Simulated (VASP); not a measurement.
Given:

```
AlB2
1.0
    1.49478    -2.58903     0.00000
    1.49478     2.58903     0.00000
    0.00000     0.00000     3.30473
Al B
1 2
Direct
  0.00000   0.00000   0.00000
  0.33333   0.66667   0.50000
  0.66667   0.33333   0.50000
```

All values below come from MS2 meta-GGA, VASP's PBE PAW potentials (set 64) (plane waves; VASP). Numerical set-up: 520 eV cut-off, 13×13×10 Γ-centred mesh, tetrahedra with Blöchl corrections, potentials Al B.

Give the energies of bands 2 to 7 at the high-symmetry points, in eV from the Fermi level.

```csv
band,Γ,M,K,A,L,H
2,-5.48,-11.51,-10.44,-11.64,-10.05,-8.95
3,-1.97,-4.94,-9.61,-1.35,-7.05,-8.41
4,-1.97,-1.53,0.26,-1.35,-5.22,-5.30
5,-1.19,1.02,0.26,5.13,-4.30,-5.30
6,3.97,1.55,3.97,5.13,3.94,-1.70
7,3.97,2.94,3.97,7.10,4.89,8.90
```

It has no gap at this level: it comes out as a metal or semimetal.

The compound is AlB2 in the AlB2 type structure. It was relaxed first. The electron count is odd and the run is not spin-polarised, which forces a metal.
